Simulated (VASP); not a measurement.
NC3H9, in a box:

```xyz
13
Lattice="14.1626 0.0000 0.0000 0.0000 14.6626 0.0000 0.0000 0.0000 15.1626" Properties=species:S:1:pos:R:3 pbc="T T T"
N     7.4503    7.2532    7.3119
C     7.5868    6.5704    8.5870
C     7.5102    8.6959    7.4715
C     6.2425    6.8443    6.6157
H     8.5355    6.8570    9.0647
H     6.7583    6.8110    9.2941
H     7.5936    5.4816    8.4291
H     8.4590    8.9799    7.9507
H     6.6759    9.0944    8.0955
H     7.4605    9.1833    6.4863
H     6.2512    5.7552    6.4604
H     6.1944    7.3341    5.6317
H     5.3140    7.1052    7.1762
```

Base run:

```yaml
Program: VASP 6.6.1
Functional: RPBE
Potentials_or_basis: VASP PAW PBE potentials, release 64 (N, C, H)
Cutoff: 400 eV
k_mesh: 1 × 1 × 1
Occupations: gaussian, width 0.01 eV
Spin: no spin polarisation
```

Its results: gap between the frontier levels 4.12 eV; largest force 0.300 eV/Å.

Problem. The run is repeated on the same cell with these changes: functional from RPBE to PBE. What comes out?

Solution. Gap between the frontier levels 4.21 eV; largest force 0.086 eV/Å.

Caveats: the PAW data sets were made with another functional, which shifts forces and pressure a little (some runs).

Wall time of the runs with 13 atoms in the input: RPBE single point, 2.3 min; PBE single point, 2.4 min. They ran on one MPI rank of Intel Xeon 6975P-C (Granite Rapids). Launch command: `mpirun -np 1 vasp_gam > vasp.out`. Each time covers all that its run computed. The hosts were shared with other jobs.
